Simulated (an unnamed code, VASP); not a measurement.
# One calculation of ZnC2O2, two programs

Contents of INCAR:

```
SYSTEM = ZnC2O2
PREC = Accurate ; ENCUT = 520
EDIFF = 1E-6 ; ISMEAR = -1
SIGMA = 0.1 ; LREAL = .False.
LASPH = .True. ; NELM = 80
ALGO = Normal ; ISIF = 2
LWAVE = .False. ; LCHARG = .True.
GGA = PE ; LELF = .True.
LVHAR = .True. ; NBANDS = 24
```

The input KPOINTS:

```
regular mesh
0
Gamma
  6 6 4
  0 0 0
```

The input POSCAR:

```
ZnC2O2
1.0
    3.2656430000      0.0000000000      0.0000000000
   -1.6328210000      2.8281310000      0.0000000000
    0.0000000000      0.0000000000      4.8105250000
Zn O C
1 2 2
Direct
    0.0000000000      0.0000000000      0.0000000000
    0.3333000000      0.6667000000      0.2153000000
    0.6667000000      0.3333000000      0.7847000000
    0.3333000000      0.6667000000      0.4537000000
    0.6667000000      0.3333000000      0.5463000000
```

Input for the unnamed code:

```yaml
crystal:
  lattice:
    - [3.265643, 0.0, 0.0]
    - [-1.632821, 2.828131, 0.0]
    - [0.0, 0.0, 4.810525]
  atoms:
    - { symbol: Zn, position: [0.0, 0.0, 0.0] }
    - { symbol: O, position: [0.3333, 0.6667, 0.2153] }
    - { symbol: O, position: [0.6667, 0.3333, 0.7847] }
    - { symbol: C, position: [0.3333, 0.6667, 0.4537] }
    - { symbol: C, position: [0.6667, 0.3333, 0.5463] }
  symmetry: { tolerance: 0.0003 }
kpoints:
  mp_grid: { grid: [6, 6, 4], shift: [0, 0, 0] }
scf:
  occupations: { method: fermi_dirac }
  eigensolver: { kind: davidson }
hamiltonian:
  pseudopotentials: { kind: paw }
  xc: pbe
basis:
  ecutwfc: 420
  precision: f64
output:
  forces: true
  stress: true
  eigenvalues: true
```

The cell was built by a generator and needn't be a form met in nature.

Alike in both runs: task single point; functional PBE; k mesh 6 × 6 × 4; no spin polarisation.

```csv
,VASP,unnamed code
version,VASP 6.6.1,unnamed code
potentials or method,"VASP PAW PBE potentials, release 64 (Zn, O, C)",PAW plane waves
plane-wave cutoff (eV),520,420
occupations,"fermi-dirac, width 0.1 eV",fermi-dirac
valence electrons in the cell,32,32
```

```tsv
	VASP	unnamed code	unnamed code less VASP
gap on the k mesh at the Fermi level (eV)	none	none	-
rms of the force components (eV/Å)	7.405	6.988	-0.4167
```

Atom by atom the forces differ by 0.426 eV/Å (rms over components). A gap of «none» marks a metal or a gap that the smearing closes. The unnamed code warned: «structure_snapped_to_symmetry».

Caveats: the k mesh is coarse (spacing up to 0.37 Å⁻¹), so the values aren't converged; the standard files for N, O and F lose accuracy on very short bonds; forces of over 1 eV/Å show positions far from the minimum, so gaps and moduli don't describe the material at rest.

How long it took:

- unnamed code: 3.9 s of wall time on 1 thread of an AMD EPYC 7R43 (Zen 3), started by `dft run input.yaml --threads 1 --pin off --max-ram 2560MiB --backend cpu --events-out ev --progress --plain --runs-dir out`.

Each time is that of a single run on a shared host, so it is rough. A time includes anything else that the run computed. The unnamed code was a development build.
